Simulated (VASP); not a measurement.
Given:

```
NbN
1.0
    0.00000     2.23370     2.23370
    2.23370     0.00000     2.23370
    2.23370     2.23370     0.00000
Nb N
1 1
Cartesian
  0.00000   0.00000   0.00000
  2.23370   2.23370   2.23370
```

Method: PBE GGA with D3 dispersion (Becke-Johnson damping), VASP's PBE PAW potentials (set 64) (plane waves; VASP). Numerical set-up: 520 eV cut-off, 14×14×14 Γ-centred mesh, first-order Methfessel-Paxton smearing of 0.10 eV, potentials Nb_sv N.

Q: Give the stress tensor in GPa (positive for a compressed cell).

A: 
```
-16.61    0.00    0.00
  0.00  -16.61    0.00
  0.00    0.00  -16.61
```
The pressure is its mean diagonal, -16.61 GPa.

The compound is NbN in the rock salt structure, the cubic δ form, which competes with hexagonal ones. This cell is one point of a volume scan, at 1.06 of the reference volume. VASP warned that the highest band is occupied, so more bands are needed.
